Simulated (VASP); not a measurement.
```xyz
2
Lattice="0.0000 3.0944 3.0944 3.0944 0.0000 3.0944 3.0944 3.0944 0.0000" Properties=species:S:1:pos:R:3 pbc="T T T"
Hg     0.0000     0.0000     0.0000
Se     1.5472     1.5472     1.5472
```

Calculation: r2SCAN meta-GGA, VASP's PBE PAW potentials (set 64) (plane waves; VASP). Run with 400 eV cut-off, 11×11×11 Γ-centred mesh, tetrahedra with Blöchl corrections, potentials Hg Se.

Unless said otherwise, spin-orbit coupling is left out, though it shifts the bands of the heavy elements here.

### Question
Predict the energy per atom (σ→0), band gap (over mesh and band path) with the smallest direct gap where there is one.

### Answer

The band gap (over mesh and band path) is none (metal, semimetal or under 0.01 eV). The energy per atom (σ→0) is -32.074 eV/atom.

The absolute energy has meaning only against runs of the same code, potentials and settings.

The compound is HgSe in the zinc blende structure. It was relaxed first, which changed the volume by +5 %.
